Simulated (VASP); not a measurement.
# ZrGa2 (Fm-3m) in VASP: notebook

The runs below take ZrGa2 through single point, with PBE.

Everything below comes from runs of VASP 6.6.1. Logs are shortened: lines on timing, memory, paths and dates and some standing lists are left out, and cuts for length are marked.

## (1) The cell of the first run

The structure is cubic, space group Fm-3m (No. 225). Conventional cell: a = 6.141 Å, b = 6.141 Å, c = 6.141 Å, α = 90.00°, β = 90.00°, γ = 90.00°. Zr (site symmetry m-3m) has 8 Ga at 2.66 Å within 3.5 Å. Ga (site symmetry -43m) has 4 Zr at 2.66 Å and 6 Ga at 3.07 Å within 3.5 Å.

## (2) Single point, PBE

The input, INCAR:

```
SYSTEM = ZrGa2
ALGO = Normal
EDIFF = 1E-6
ENCUT = 500
GGA = PE
GGA_COMPAT = .FALSE.
ISIF = 2
ISMEAR = 1
LASPH = .TRUE.
LCHARG = .FALSE.
LREAL = .FALSE.
LWAVE = .FALSE.
NBANDS = 26
NELM = 120
PREC = Accurate
SIGMA = 0.005
```

The input, KPOINTS:

```
k-points
0
G
  5 5 5
  0 0 0
```

The input, POSCAR:

```
ZrGa2
1.0
    0.0000000000      3.0706790000      3.0706790000
    3.0706790000      0.0000000000      3.0706790000
    3.0706790000      3.0706790000      0.0000000000
Zr Ga
1 2
Direct
    0.0000000000      0.0000000000      0.0000000000
    0.2500000000      0.2500000000      0.2500000000
    0.7500000000      0.7500000000      0.7500000000
```

Potentials or basis: VASP PAW PBE potentials, release 64 (Zr_sv, Ga_d).

Launch:

```console
$ cat potpaw_PBE.64/Zr_sv/POTCAR potpaw_PBE.64/Ga_d/POTCAR > POTCAR
$ mpirun -np 1 vasp_std > vasp.out
```

OUTCAR:

```text
SYSTEM = ZrGa2
   EDIFF = 1E-6
   ENCUT = 500
   GGA = PE
   ISIF = 2
   ISMEAR = 1
   LASPH = .TRUE.
   LREAL = .FALSE.
   NELM = 120
   PREC = Accurate

 ion  position               nearest neighbor table
   1  0.000  0.000  0.000-   3 2.66   3 2.66   3 2.66   2 2.66   3 2.66   2 2.66   2 2.66   2 2.66

   2  0.250  0.250  0.250-   1 2.66   1 2.66   1 2.66   1 2.66
   3  0.750  0.750  0.750-   1 2.66   1 2.66   1 2.66   1 2.66

  LATTYP: Found a face centered cubic cell.
 ALAT       =     6.1413580000

  Lattice vectors:

 A1 = (   0.0000000000,   3.0706790000,   3.0706790000)
 A2 = (   3.0706790000,   0.0000000000,   3.0706790000)
 A3 = (   3.0706790000,   3.0706790000,   0.0000000000)

Analysis of symmetry for initial positions (statically):
=====================================================================
 Subroutine PRICEL returns:
 Original cell was already a primitive cell.

 Routine SETGRP: Setting up the symmetry group for a
 face centered cubic supercell.

 Subroutine GETGRP returns: Found 48 space group operations
 (whereof 48 operations were pure point group operations)
 out of a pool of 48 trial point group operations.

The static configuration has the point symmetry O_h .

Analysis of symmetry for dynamics (positions and initial velocities):
=====================================================================
 Subroutine PRICEL returns:
 Original cell was already a primitive cell.

 Routine SETGRP: Setting up the symmetry group for a
 face centered cubic supercell.

 Subroutine GETGRP returns: Found 48 space group operations
 (whereof 48 operations were pure point group operations)
 out of a pool of 48 trial point group operations.

The dynamic configuration has the point symmetry O_h .

 Subroutine INISYM returns: Found 48 space group operations
 (whereof 48 operations are pure point group operations),
 and found     1 'primitive' translations

----------------------------------------------------------------------------------------

                                     Primitive cell

  volume of cell :      57.9073

  direct lattice vectors                    reciprocal lattice vectors
[... 66 lines left out ...]
   ISTART =      0    job   : 0-new  1-cont  2-samecut
   ICHARG =      2    charge: 1-file 2-atom 10-const
   ISPIN  =      1    spin polarized calculation?
   LNONCOLLINEAR =      F non collinear calculations
   LSORBIT =      F    spin-orbit coupling
   LASPH  =      T    aspherical Exc in radial PAW
   ENCUT  =  500.0 eV  36.75 Ry    6.06 a.u.   7.92  7.92  7.92*2*pi/ulx,y,z
   NELM   =    120;   NELMIN=  2; NELMDL= -5     # of ELM steps
   EDIFF  = 0.1E-05   stopping-criterion for ELM
   LREAL  =      F    real-space projection
   EDIFFG = 0.1E-04   stopping-criterion for IOM
   NSW    =      0    number of steps for IOM
   IBRION =     -1    ionic relax: 0-MD 1-quasi-New 2-CG
   NFREE  =      0    steps in history (QN), initial steepest desc. (CG)
   ISIF   =      2    stress and relaxation
   ISYM   =      2    0-nonsym 1-usesym 2-fastsym
   POTIM  = 0.5000    time-step for ionic-motion
   TEBEG  =    0.0;   TEEND  =   0.0 temperature during run
   PSTRESS=    0.0 pullay stress
   NELECT =      38.0000    total number of electrons
   NUPDOWN=      -1.0000    fix difference up-down
   EMIN   =  10.00;   EMAX   =-10.00  energy-range for DOS
   EFERMI =   0.00;   METHOD = LEGACY
   ISMEAR =     1;   SIGMA  =   0.01  broadening in eV -4-tet -1-fermi 0-gaus
   EFERMI_NEDOS =   21; number of points for ismear=-14 and -15
   IALGO  =     38    algorithm
   IMIX   =      4    mixing-type and parameters
     AMIX     =   0.40;   BMIX     =  1.00
     AMIX_MAG =   1.60;   BMIX_MAG =  1.00
  volume/ion in A,a.u.               =      19.30       130.26
  Fermi-wavevector in a.u.,A,eV,Ry     =   1.422629  2.688379 27.536462  2.023873
  Thomas-Fermi vector in A             =   2.543312
   LORBIT       =      0    0 simple, 1 ext, 2 COOP (PROOUT), +10 PAW based schemes
   GGA     = PE    functional components
   LHFCALC =     F    Hartree Fock is set to
   AEXX    =    0.0000 exact exchange contribution
   IVDW    =     0    specifies the selected vdW correction
   LEPSILON=     F    determine dielectric tensor
   LRPA    =     F    only Hartree local field effects (RPA)
 non-spin polarized calculation
 Methfessel and Paxton  Order N= 1 SIGMA  =   0.01
  energy-cutoff  :      500.00
  volume of cell :       57.91
 maximum number of plane-waves:      1479
   NGX = 15   NGY = 15   NGZ = 15

 number of electron      37.9999985 magnetization

 Free energy of the ion-electron system (eV)
  ---------------------------------------------------
  ext. energy  EPLUGINS =         0.00000000
  ---------------------------------------------------
  free energy    TOTEN  =       -13.98482421 eV

  energy without entropy =      -13.98458531  energy(sigma->0) =      -13.98474458

 E-fermi :   7.2660     XC(G=0): -11.1009

 val. band max:        7.2649639461   @ k =  -0.4000   0.2000   0.0000
 cond. band min:       7.2831379948   @ k =  -0.4000   0.4000   0.2000
 fundamental gap:      0.0181740487
 Fermi energy:         7.2659709962

 k-point     1 :       0.0000    0.0000    0.0000
  band No.  band energies     occupation
      1     -41.8227      2.00000
      2     -19.9737      2.00000
      3     -19.9737      2.00000
      4     -19.9737      2.00000
      5      -7.8158      2.00000
      6      -7.8158      2.00000
[... 279 lines left out ...]
     25      13.3081      0.00000
     26      15.0754      0.00000

------------------------ aborting loop because EDIFF is reached ----------------------------------------

  FORCE on cell =-STRESS in cart. coord.  units (eV):
  Direction    XX          YY          ZZ          XY          YZ          ZX
  --------------------------------------------------------------------------------------
  -------------------------------------------------------------------------------------
  Total        4.5797287      4.5797287      4.5797287     -0.0000000     -0.0000000     -0.0000000
  in kB      126.7118072    126.7118072    126.7118072     -0.0000000     -0.0000000     -0.0000000
  external PRESSURE =     126.7118072 kB  Pullay stress =       0.0000000 kB

 VOLUME and BASIS-vectors are now :
 -----------------------------------------------------------------------------
  energy-cutoff  :      500.00
  volume of cell :       57.91
      direct lattice vectors                 reciprocal lattice vectors
     0.000000000  3.070679000  3.070679000    -0.162830436  0.162830436  0.162830436
     3.070679000  0.000000000  3.070679000     0.162830436 -0.162830436  0.162830436
     3.070679000  3.070679000  0.000000000     0.162830436  0.162830436 -0.162830436

 POSITION                                       TOTAL-FORCE (eV/Angst)
 -----------------------------------------------------------------------------------
      0.00000      0.00000      0.00000         0.000000      0.000000      0.000000
      1.53534      1.53534      1.53534        -0.000000     -0.000000     -0.000000
      4.60602      4.60602      4.60602         0.000000      0.000000      0.000000
 -----------------------------------------------------------------------------------
    total drift:                               -0.000000     -0.000000      0.000000

  FREE ENERGIE OF THE ION-ELECTRON SYSTEM (eV)
  ---------------------------------------------------
  free  energy   TOTEN  =       -13.9848242114 eV

  energy  without entropy=      -13.9845853107  energy(sigma->0) =      -13.98474458
```

Wall time 16 s (1 thread of Intel Xeon 8481C, shared host); peak memory 0.18 GiB.

Results:

| Item | Value |
| --- | --- |
| Free energy | -13.9848 eV |
| Pressure | 12.7 GPa |
| Band gap on the k mesh | zero (bands 19 and 20 overlap by 0.60 eV) |

Levels at points of the mesh, in eV from the Fermi level:
```csv
k point,band 16,band 17,band 18,band 19,band 20,band 21,band 22,band 23
"(0.00, 0.00, 0.00)",-2.84,-2.84,-2.84,-1.14,0.67,0.67,5.12,5.12
```

Caveat: the cell stands under pressure.

## (3) Single point, PBE

The input, INCAR:

```
ALGO     = Normal         # electronic algorithm
EDIFF    = 1E-6           # SCF threshold, eV
ENCUT    = 500            # plane-wave cutoff, eV
GGA      = PE             # functional
GGA_COMPAT= F            
ISIF     = 2              # what is computed and relaxed
ISMEAR   = -1             # smearing method
ISYM     = 0            
LASPH    = T              # aspherical terms in the spheres
LCHARG   = T              # write CHGCAR
LELF     = T              # ELF
LREAL    = F              # projectors in reciprocal space
LVHAR    = T            
LWAVE    = F              # write WAVECAR
NBANDS   = 26             # bands
NELM     = 120            # most SCF steps
PREC     = Accurate       # precision mode
SIGMA    = 0.1            # smearing width, eV
```

The input, KPOINTS:

```
Automatic mesh
0
Gamma
  5 5 5
  0.5 0.5 0.5
```

POSCAR is that of step 2.

Potentials or basis: VASP PAW PBE potentials, release 64 (Zr_sv, Ga_d).

Launch:

```console
$ cat potpaw_PBE.64/Zr_sv/POTCAR potpaw_PBE.64/Ga_d/POTCAR > POTCAR
$ mpirun -np 1 vasp_std > vasp.out
```

OUTCAR:

```text
EDIFF = 1E-6
   ENCUT = 500
   GGA = PE
   ISIF = 2
   ISMEAR = -1
   ISYM = 0
   LASPH = T
   LREAL = F
   NELM = 120
   PREC = Accurate

 ion  position               nearest neighbor table
   1  0.000  0.000  0.000-   3 2.66   3 2.66   3 2.66   2 2.66   3 2.66   2 2.66   2 2.66   2 2.66

   2  0.250  0.250  0.250-   1 2.66   1 2.66   1 2.66   1 2.66
   3  0.750  0.750  0.750-   1 2.66   1 2.66   1 2.66   1 2.66

IMPORTANT INFORMATION: All symmetrisations will be switched off!
NOSYMM: (Re-)initialisation of all symmetry stuff for point group C_1.

----------------------------------------------------------------------------------------

                                     Primitive cell

  volume of cell :      57.9073

  direct lattice vectors                    reciprocal lattice vectors
     0.000000000  3.070679000  3.070679000    -0.162830436  0.162830436  0.162830436
     3.070679000  0.000000000  3.070679000     0.162830436 -0.162830436  0.162830436
     3.070679000  3.070679000  0.000000000     0.162830436  0.162830436 -0.162830436

  length of vectors
     4.342595887  4.342595887  4.342595887     0.282030588  0.282030588  0.282030588

[... 130 lines left out ...]

 val. band max:        7.0464986409   @ k =   0.1000  -0.1000   0.1000
 cond. band min:       7.2041616773   @ k =   0.3000  -0.3000   0.3000
 fundamental gap:      0.1576630364
 Fermi energy:         7.0786171292

 k-point     1 :       0.1000    0.1000    0.1000
  band No.  band energies     occupation
      1     -41.8294      2.00000
      2     -19.9861      2.00000
      3     -19.9808      2.00000
      4     -19.9808      2.00000
      5      -7.8028      2.00000
      6      -7.8028      2.00000
[... 685 lines left out ...]
     25      13.8124      0.00000
     26      15.1540      0.00000

 [... further k-points ...]

------------------------ aborting loop because EDIFF is reached ----------------------------------------

  FORCE on cell =-STRESS in cart. coord.  units (eV):
  Direction    XX          YY          ZZ          XY          YZ          ZX
  --------------------------------------------------------------------------------------
  -------------------------------------------------------------------------------------
  Total        4.6655260      4.6655289      4.6655366      0.0000690      0.0000632      0.0000756
  in kB      129.0856447    129.0857233    129.0859359      0.0019083      0.0017476      0.0020918
  external PRESSURE =     129.0857680 kB  Pullay stress =       0.0000000 kB

 VOLUME and BASIS-vectors are now :
 -----------------------------------------------------------------------------
  energy-cutoff  :      500.00
  volume of cell :       57.91
      direct lattice vectors                 reciprocal lattice vectors
     0.000000000  3.070679000  3.070679000    -0.162830436  0.162830436  0.162830436
     3.070679000  0.000000000  3.070679000     0.162830436 -0.162830436  0.162830436
     3.070679000  3.070679000  0.000000000     0.162830436  0.162830436 -0.162830436

 POSITION                                       TOTAL-FORCE (eV/Angst)
 -----------------------------------------------------------------------------------
      0.00000      0.00000      0.00000        -0.000002     -0.000001      0.000003
      1.53534      1.53534      1.53534         0.000002      0.000001     -0.000000
      4.60602      4.60602      4.60602        -0.000000      0.000001     -0.000003
 -----------------------------------------------------------------------------------
    total drift:                                0.000005     -0.000004      0.000001

  FREE ENERGIE OF THE ION-ELECTRON SYSTEM (eV)
  ---------------------------------------------------
  free  energy   TOTEN  =       -14.0041124500 eV

  energy  without entropy=      -13.9495164935  energy(sigma->0) =      -13.97681447
```

stdout:

```text
POSCAR found type information on POSCAR ZrGa
 POSCAR found :  2 types and       3 ions
 scaLAPACK will be used
 LDA part: xc-table for (Slater+PW92), standard interpolation
 POSCAR, INCAR and KPOINTS ok, starting setup
 FFT: planning ... GRIDC
 FFT: planning ... GRID_SOFT
 FFT: planning ... GRID
 WAVECAR not read
 entering main loop
```

Wall time 4.8 min (1 thread of Intel Xeon 8481C, shared host); peak memory 0.42 GiB.

What came out:

```yaml
Free_energy: -14.0041 eV
Pressure: 12.9 GPa
Band_gap_on_the_k_mesh: zero (bands 19 and 20 overlap by 0.53 eV)
```

Levels at points of the mesh, in eV from the Fermi level:
| k point | band 15 | band 16 | band 17 | band 18 | band 19 | band 20 | band 21 | band 22 | band 23 | band 24 |
| --- | --- | --- | --- | --- | --- | --- | --- | --- | --- | --- |
| (0.50, 0.50, 0.50) | -7.39 | -6.23 | -1.91 | -1.91 | 0.43 | 1.31 | 1.31 | 1.93 | 1.93 | 2.25 |
| (0.50, 0.00, 0.00) | -7.39 | -6.23 | -1.91 | -1.91 | 0.43 | 1.31 | 1.31 | 1.93 | 1.93 | 2.25 |
| (0.00, 0.00, 0.50) | -7.39 | -6.23 | -1.91 | -1.91 | 0.43 | 1.31 | 1.31 | 1.93 | 1.93 | 2.25 |
| (0.00, 0.50, 0.00) | -7.39 | -6.23 | -1.91 | -1.91 | 0.43 | 1.31 | 1.31 | 1.93 | 1.93 | 2.25 |

Caveat: the cell stands under pressure.

The gap in the log of VASP goes by the Fermi energy; the results here count the filled bands.